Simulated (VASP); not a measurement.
Computed with AM05 GGA, VASP's PBE PAW potentials (set 64) (plane waves; VASP 6.6.1).

A VASP calculation is set up with these files.

### INCAR
```
GGA  =  AM   # AM05
ENCUT  =  520
LASPH  =  T
LMAXMIX  =  4   # l cut-off of mixed one-centre charges
SIGMA  =  0.05
SYSTEM  =  TiSe2
ICHARG  =  11   # fixed density
PREC  =  Accurate
LWAVE  =  F
ISMEAR  =  0   # Gaussian
LREAL  =  F   # projection in real space or not
EDIFF  =  1E-7
ALGO  =  Normal
LCHARG  =  F
LORBIT  =  11   # lm-projected
NELM  =  100   # most electronic steps
```

File POSCAR:
```
TiSe2
1
    1.7417133307    -3.0167360481     0.0000000000
    1.7417133307     3.0167360481     0.0000000000
    0.0000000000     0.0000000000     6.0506699381
Ti Se
1 2
Direct
  0.0000000000   0.0000000000   0.0000000000
  0.3333330000   0.6666670000   0.2546016778
  0.6666670000   0.3333330000   0.7453983222
```

**KPOINTS**
```
k-points along high-symmetry lines
10
Line-mode
Reciprocal
  0.000000   0.000000   0.000000 ! GAMMA
  0.500000  -0.000000   0.000000 ! M

  0.500000  -0.000000   0.000000 ! M
  0.333333   0.333333   0.000000 ! K

  0.333333   0.333333   0.000000 ! K
  0.000000   0.000000   0.000000 ! GAMMA

  0.000000   0.000000   0.000000 ! GAMMA
  0.000000   0.000000   0.500000 ! A

  0.000000   0.000000   0.500000 ! A
  0.500000  -0.000000   0.500000 ! L

  0.500000  -0.000000   0.500000 ! L
  0.333333   0.333333   0.500000 ! H

  0.333333   0.333333   0.500000 ! H
  0.000000   0.000000   0.500000 ! A

  0.500000  -0.000000   0.500000 ! L
  0.500000  -0.000000   0.000000 ! M

  0.333333   0.333333   0.500000 ! H
  0.333333   0.333333   0.000000 ! K
```

POTCAR, in this order: Ti_sv Se (PBE.64 set). Program: vasp_std. Read from the step before: CHGCAR.

The resulting files:

File OSZICAR:
```
       N       E                     dE             d eps       ncg     rms          rms(c)
DAV:   1     0.192497126198E+03    0.19250E+03   -0.12016E+04  2880   0.150E+03
DAV:   2    -0.904766655553E+00   -0.19340E+03   -0.19168E+03  3280   0.369E+02
DAV:   3    -0.173320723566E+02   -0.16427E+02   -0.15903E+02  4680   0.978E+01
DAV:   4    -0.178201123851E+02   -0.48804E+00   -0.48750E+00  3352   0.166E+01
DAV:   5    -0.178414180699E+02   -0.21306E-01   -0.21304E-01  4464   0.278E+00
DAV:   6    -0.178416599537E+02   -0.24188E-03   -0.24188E-03  3408   0.273E-01
DAV:   7    -0.178416654019E+02   -0.54483E-05   -0.54485E-05  4600   0.341E-02
DAV:   8    -0.178416654521E+02   -0.50200E-07   -0.50804E-07  3384   0.334E-03
   1 F= -.17841665E+02 E0= -.17840974E+02  d E =-.138321E-02
```

OUTCAR:
```
 val. band max:        5.2765701642   @ k =   0.4630   0.0741   0.0000

 cond. band min:       5.3343317082   @ k =   0.1667   0.0000   0.0000



 k-point     1 :       0.0000    0.0000    0.0000
  band No.  band energies     occupation
      1     -52.2562      2.00000
      2     -28.6696      2.00000
      3     -28.6428      2.00000
      4     -28.6428      2.00000
      5      -9.1391      2.00000
      6      -7.7068      2.00000
      7      -0.5593      2.00000
      8       2.6827      2.00000
      9       2.6827      2.00000
     10       5.0242      2.00000
     11       5.4123      0.00029
     12       5.4123      0.00029
     13       5.4965      0.00000
     14       5.5502      0.00000
     15       5.5502      0.00000
     16       8.4036      0.00000

 k-point     2 :       0.0556    0.0000    0.0000
  band No.  band energies     occupation
      1     -52.2559      2.00000
      2     -28.6689      2.00000
      3     -28.6460      2.00000
      4     -28.6435      2.00000
      5      -9.1033      2.00000
      6      -7.6932      2.00000
      7      -0.5126      2.00000
      8       2.5858      2.00000
      9       2.6930      2.00000
     10       4.9368      2.00000
     11       5.0417      2.00000
     12       5.1043      2.00000
     13       5.4593      0.00000
     14       5.8072      0.00000
     15       5.8294      0.00000
     16       8.2604      0.00000

 k-point     3 :       0.1111    0.0000    0.0000
  band No.  band energies     occupation
      1     -52.2550      2.00000
      2     -28.6669      2.00000
      3     -28.6554      2.00000
      4     -28.6456      2.00000
      5      -8.9978      2.00000
      6      -7.6540      2.00000
      7      -0.3742      2.00000
      8       2.3359      2.00000
      9       2.7204      2.00000
     10       4.1838      2.00000
     11       4.7400      2.00000
     12       4.9967      2.00000
     13       5.4125      0.00029
     14       5.9823      0.00000
...
```

The density is held fixed in this step, so its total energy and stress have no physical meaning. Without a dispersion term in the relaxation, distances and binding between the weakly bound layers, chains or molecules are unreliable, and so is what depends on them.

The compound is TiSe2 in the 1T layered structure. It was relaxed first.
